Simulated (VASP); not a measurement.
Method: PBEsol GGA, VASP's PBE PAW potentials (set 64) (plane waves; VASP).

A VASP calculation is set up with these files.

### POSCAR
```
InN
1.0
  0.0000000000   2.4947565978   2.4947565978
  2.4947565978   0.0000000000   2.4947565978
  2.4947565978   2.4947565978   0.0000000000
In N
1 1
direct
  0.0000000000   0.0000000000   0.0000000000
  0.2500000000   0.2500000000   0.2500000000
```

KPOINTS:
```
Automatic mesh
0
Gamma
11 11 11
0 0 0
```

INCAR:
```
ISMEAR  =  1   ! Methfessel-Paxton
ENCUT  =  520   ! plane-wave cut-off (eV)
IBRION  =  2   ! conjugate gradients
EDIFF  =  1E-6   ! SCF stop (eV)
LCHARG  =  F
LREAL  =  F
EDIFFG  =  -0.01   ! ionic stop
PREC  =  Accurate
SYSTEM  =  InN
ISIF  =  3   ! ions, shape and volume
SIGMA  =  0.1   ! width (eV)
LASPH  =  T   ! aspherical one-centre terms
GGA  =  PS   ! PBEsol
ALGO  =  Normal
LMAXMIX  =  4
NSW  =  60   ! most ionic steps
NELM  =  100
LWAVE  =  F
```

POTCAR, in this order: In_d N (PBE.64 set). Program: vasp_std.

Unless said otherwise, spin-orbit coupling is left out, though it shifts the bands of the heavy elements here.

Estimate the energy per atom (σ→0), band gap (on the k-mesh).

* **energy per atom (σ→0)**: -5779 meV/atom
* **band gap (on the k-mesh)**: none (metal, semimetal or under 0.01 eV)

### OSZICAR
```
...
DAV:   7    -0.115817065951E+02    0.30197E-01   -0.51016E-01  1469   0.866E+00    0.216E+00
DAV:   8    -0.115615105090E+02    0.20196E-01   -0.89717E-02  1756   0.283E+00    0.554E-01
DAV:   9    -0.115570989277E+02    0.44116E-02   -0.77069E-03  2375   0.187E+00    0.203E-01
DAV:  10    -0.115573141060E+02   -0.21518E-03   -0.10163E-03  1536   0.325E-01    0.660E-02
DAV:  11    -0.115573161158E+02   -0.20097E-05   -0.34560E-05  2185   0.789E-02    0.143E-02
DAV:  12    -0.115573158230E+02    0.29280E-06   -0.17130E-05  1756   0.481E-02    0.106E-02
DAV:  13    -0.115573149903E+02    0.83269E-06   -0.19335E-06  1123   0.274E-02
   1 F= -.11557315E+02 E0= -.11557356E+02  d E =-.115573E+02
```

The structure was generated: InN was put into the zinc blende type (F-43m), which need not be its known phase. It was relaxed first. The start is the result of an earlier pass.
